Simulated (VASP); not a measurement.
Data:

```
CELL_PARAMETERS angstrom
      0.00000     3.08450     3.08450
      3.08450     0.00000     3.08450
      3.08450     3.08450     0.00000
ATOMIC_POSITIONS crystal
  Sc 0.00000 0.00000 0.00000
  Si 0.25000 0.25000 0.25000
```

Method: r2SCAN meta-GGA, VASP's PBE PAW potentials (set 64) (plane waves; VASP). Settings: 400 eV cut-off, 12×12×12 Γ-centred mesh, tetrahedra with Blöchl corrections, potentials Sc_sv Si.

Problem. Tabulate the total density of states (states/eV per cell) against energy (eV; zero at the valence-band maximum or, without a gap, the Fermi level).

Solution. 
```
E (eV) | DOS (states/eV)
    -9.98 |  0.00
    -9.76 |  0.00
    -9.64 |  0.00
    -9.43 |  0.00
    -9.31 |  0.00
    -9.09 |  0.00
    -8.98 |  0.00
    -8.76 |  0.00
    -8.65 |  0.00
    -8.43 |  0.00
    -8.32 |  0.00
    -8.10 |  0.00
    -7.88 |  0.00
    -7.77 |  0.00
    -7.55 | # 0.19
    -7.44 | # 0.31
    -7.22 | ## 0.51
    -7.11 | ### 0.62
    -6.89 | #### 0.90
    -6.78 | ##### 1.12
    -6.56 | ######### 2.06
    -6.45 | ########### 2.65
    -6.23 | ############# 3.02
    -6.01 |  0.00
    -5.90 |  0.00
    -5.68 |  0.00
    -5.57 |  0.00
    -5.35 |  0.00
    -5.24 |  0.00
    -5.01 |  0.00
    -4.91 |  0.00
    -4.68 |  0.00
    -4.57 |  0.00
    -4.35 |  0.00
    -4.13 |  0.00
    -4.02 |  0.00
    -3.80 |  0.00
    -3.69 |  0.00
    -3.47 |  0.00
    -3.36 |  0.00
    -3.14 |  0.00
    -3.03 |  0.00
    -2.81 |  0.00
    -2.70 |  0.00
    -2.48 |  0.00
    -2.37 |  0.00
    -2.15 |  0.00
    -1.93 | ##### 1.31
    -1.82 | ########## 2.31
    -1.60 | ############### 3.69
    -1.49 | ############ 2.87
    -1.27 | ### 0.65
    -1.16 | ## 0.50
    -0.94 | ###### 1.38
    -0.82 | ####### 1.57
    -0.60 | ######## 1.87
    -0.49 | ######### 2.10
    -0.27 | ####################### 5.63
    -0.05 | ############################ 6.60
     0.06 | ############################## 7.19
     0.28 |  0.01
     0.39 |  0.00
     0.61 |  0.00
     0.72 |  0.00
     0.94 |  0.00
     1.05 |  0.00
     1.27 | #### 0.88
     1.38 | ###### 1.47
     1.60 | ###### 1.43
     1.82 | ###### 1.48
     1.93 | ####### 1.64
     2.15 | ######### 2.27
     2.26 | ######### 2.09
     2.48 | ##################### 5.03
     2.59 | ####################### 5.58
     2.81 | #################### 4.70
     2.92 | ###################### 5.25
     3.14 | #### 1.07
     3.25 | ## 0.56
     3.47 | ## 0.41
```
Within 2 eV below the Fermi level the largest weight inside VASP's projection spheres is Sc d, then Si p.

The structure was generated: ScSi was put into the zinc blende type (F-43m), which need not be its known phase. It was relaxed first, which changed the volume by -14 %. The electron count is odd and the run is not spin-polarised, which forces a metal.
